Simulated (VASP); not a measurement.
A convergence study with VASP on CuI (space group no. 216 when undisturbed): a few settings are varied, all else stays as given below, so the limit is that of these other settings. One atom is moved off its site, so that forces are finite.

```
CELL_PARAMETERS angstrom
      0.00000     3.04013     3.04013
      3.04013     0.00000     3.04013
      3.04013     3.04013     0.00000
ATOMIC_POSITIONS crystal
  Cu 0.00475 0.00475 0.00475
  I  0.25000 0.25000 0.25000
```

Method: PBEsol GGA, VASP's PBE PAW potentials (set 64) (plane waves; VASP). The last row used: 300 eV cut-off, 18×18×18 Γ-centred mesh shifted by (0.5, 0.5, 0.5), Fermi-Dirac smearing of 0.050 eV, potentials Cu I.

Unless said otherwise, spin-orbit coupling is left out, though it shifts the bands of the heavy elements here. Gaps are read on the run's mesh. The shifted meshes here all leave out Γ, where both band edges of zincblende CuI lie, so the gaps are too wide and still fall at the last row. The pressures of -2.93 GPa at 6×6×6 and 9×9×9 are numerical outliers, not a trend with the mesh: the energies there agree with those of the neighbouring meshes, which give about -3.19 GPa.

```json
[
 {"setting": "2×2×2 mesh", "E (eV/atom)": "-3.1259", "pressure (GPa)": "-2.67", "gap on the mesh (eV)": "2.510", "irreducible k-points": "5"},
 {"setting": "3×3×3 mesh", "E (eV/atom)": "-3.1408", "pressure (GPa)": "-2.95", "gap on the mesh (eV)": "2.143", "irreducible k-points": "16"},
 {"setting": "4×4×4 mesh", "E (eV/atom)": "-3.1417", "pressure (GPa)": "-2.99", "gap on the mesh (eV)": "1.824", "irreducible k-points": "30"},
 {"setting": "5×5×5 mesh", "E (eV/atom)": "-3.1418", "pressure (GPa)": "-3.18", "gap on the mesh (eV)": "1.609", "irreducible k-points": "58"},
 {"setting": "6×6×6 mesh", "E (eV/atom)": "-3.1417", "pressure (GPa)": "-2.93", "gap on the mesh (eV)": "1.466", "irreducible k-points": "91"},
 {"setting": "7×7×7 mesh", "E (eV/atom)": "-3.1417", "pressure (GPa)": "-3.19", "gap on the mesh (eV)": "1.365", "irreducible k-points": "144"},
 {"setting": "8×8×8 mesh", "E (eV/atom)": "-3.1418", "pressure (GPa)": "-3.18", "gap on the mesh (eV)": "1.293", "irreducible k-points": "204"},
 {"setting": "9×9×9 mesh", "E (eV/atom)": "-3.1417", "pressure (GPa)": "-2.93", "gap on the mesh (eV)": "1.240", "irreducible k-points": "290"},
 {"setting": "10×10×10 mesh", "E (eV/atom)": "-3.1417", "pressure (GPa)": "-3.19", "gap on the mesh (eV)": "1.199", "irreducible k-points": "385"},
 {"setting": "11×11×11 mesh", "E (eV/atom)": "-3.1417", "pressure (GPa)": "-3.19", "gap on the mesh (eV)": "1.168", "irreducible k-points": "512"},
 {"setting": "12×12×12 mesh", "E (eV/atom)": "-3.1417", "pressure (GPa)": "-3.19", "gap on the mesh (eV)": "1.143", "irreducible k-points": "650"},
 {"setting": "13×13×13 mesh", "E (eV/atom)": "-3.1417", "pressure (GPa)": "-3.19", "gap on the mesh (eV)": "1.123", "irreducible k-points": "826"},
 {"setting": "15×15×15 mesh", "E (eV/atom)": "-3.1417", "pressure (GPa)": "-3.19", "gap on the mesh (eV)": "1.094", "irreducible k-points": "1248"},
 {"setting": "17×17×17 mesh", "E (eV/atom)": "-3.1417", "pressure (GPa)": "-3.19", "gap on the mesh (eV)": "1.073", "irreducible k-points": "1794"},
 {"setting": "18×18×18 mesh", "E (eV/atom)": "-3.1417", "pressure (GPa)": "-3.19", "gap on the mesh (eV)": "1.065", "irreducible k-points": "2109"}
]
```

Left out are rungs that failed or repeat a setting and relaxations that didn't move; long series are thinned to 24 rows.

The structure is a typed CuI crystal (space group no. 216). The cell was not relaxed at this level, it is distorted from the ideal structure.
